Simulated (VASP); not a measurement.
Calculation: LDA (Ceperley-Alder, Perdew-Zunger), VASP's LDA PAW potentials (set 64) (plane waves; VASP).

Input for VASP

**INCAR**
```
# general
SYSTEM =ZrSe2
PREC   =Accurate
ENCUT  =500
LREAL  =.FALSE.
LASPH  =.TRUE.

# electronic loop
EDIFF  =1E-6
NELM   =100
ALGO   =Normal
LMAXMIX=4

# smearing
ISMEAR =1
SIGMA  =0.1

# ions
IBRION =2
NSW    =40
ISIF   =3
EDIFFG =-0.02
PSTRESS=300

# output
LWAVE  =.FALSE.
LCHARG =.FALSE.
```

**KPOINTS**
```
Automatic mesh
0
G
11 11 6
0 0 0
```

File POSCAR:
```
ZrSe2
1
    1.6428215009    -2.8454521886     0.0000000000
    1.6428215009     2.8454521886     0.0000000000
   -0.0000000000    -0.0000000000     5.4682337009
Zr Se
1 2
Direct
  0.0000000000   0.0000000000   0.0000000000
  0.3333330000   0.6666670000   0.3097851549
  0.6666670000   0.3333330000   0.6902148451
```

POTCAR, in this order: Zr_sv Se (LDA.64 set). Program: vasp_std.

Predict the energy per atom (σ→0, without the PV term) and the band gap (on the k-mesh).

energy per atom (σ→0): -6.777 eV/atom
band gap (on the k-mesh): none (metal, semimetal or under 0.01 eV)

File OSZICAR:
```
...
DAV:   7    -0.203414444429E+02    0.80765E-01   -0.72145E-01  3176   0.463E+00    0.239E+00
DAV:   8    -0.203343692604E+02    0.70752E-02   -0.13065E-01  3520   0.199E+00    0.812E-01
DAV:   9    -0.203322683290E+02    0.21009E-02   -0.10163E-02  3696   0.819E-01    0.199E-01
DAV:  10    -0.203322325724E+02    0.35757E-04   -0.16293E-03  3592   0.292E-01    0.566E-02
DAV:  11    -0.203322314454E+02    0.11270E-05   -0.11046E-04  3296   0.826E-02    0.175E-02
DAV:  12    -0.203322294159E+02    0.20295E-05   -0.26420E-05  3848   0.389E-02    0.762E-03
DAV:  13    -0.203322293045E+02    0.11140E-06   -0.92738E-07  1936   0.974E-03
   1 F= -.10759640E+02 E0= -.10759783E+02  d E =-.107596E+02
```

The compound is ZrSe2 in the 1T layered structure. It was relaxed first under an external pressure of 30 GPa, with the 1T symmetry kept; other structures weren't compared. With PSTRESS set, F and E0 in the last line of OSZICAR include the PV term, so they are enthalpies, while the DAV lines give the energy without it.
